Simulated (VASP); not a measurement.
Sr (fcc): the band gap from VASP (plane waves, PAW) at several levels of theory. Gaps are without spin-orbit coupling. Each level names its cell: its own relaxed one, PBE's, or a given one near the measured cell.

| level | band gap (eV) |
|---|---|
| LDA (own cell) | 0.03 (on the sampled k-points; see below) |
| PBE (own cell) | 0 (metallic) |
| PBEsol (own cell) | 0 (metallic) |
| revPBE (own cell) | 0 (metallic) |
| PW91 (own cell) | 0 (metallic) |
| PBE-D3 (zero damping) (own cell) | 0 (metallic) |
| optB86b-vdW (own cell) | 0 (metallic) |
| vdW-DF2 (own cell) | 0 (metallic) |
| vdW-DF-cx (own cell) | 0 (metallic) |
| MS2 (own cell) | 0 (metallic) |
| SCAN (own cell) | 0 (metallic) |
| r2SCAN (own cell) | 0 (metallic) |

The LDA run used a 9×9×9 k-mesh. A finite set of k-points can miss band crossings and leave a small apparent gap, so the 0.03 eV does not show that LDA makes Sr a semiconductor; fcc Sr is a metal with a low density of states at the Fermi level.

The cell of the LDA (own cell) run:

```cif
data_Sr
_chemical_formula_sum 'Sr1'
_space_group_name_H-M_alt 'P 1'
_space_group_IT_number 1
_cell_length_a 4.08863
_cell_length_b 4.08863
_cell_length_c 4.08863
_cell_angle_alpha 60.000
_cell_angle_beta 60.000
_cell_angle_gamma 60.000
loop_
_space_group_symop_operation_xyz
  'x, y, z'
loop_
_atom_site_label
_atom_site_type_symbol
_atom_site_fract_x
_atom_site_fract_y
_atom_site_fract_z
_atom_site_occupancy
Sr1 Sr 0.00000 0.00000 0.00000 1
```

The compound is Sr in the fcc structure.
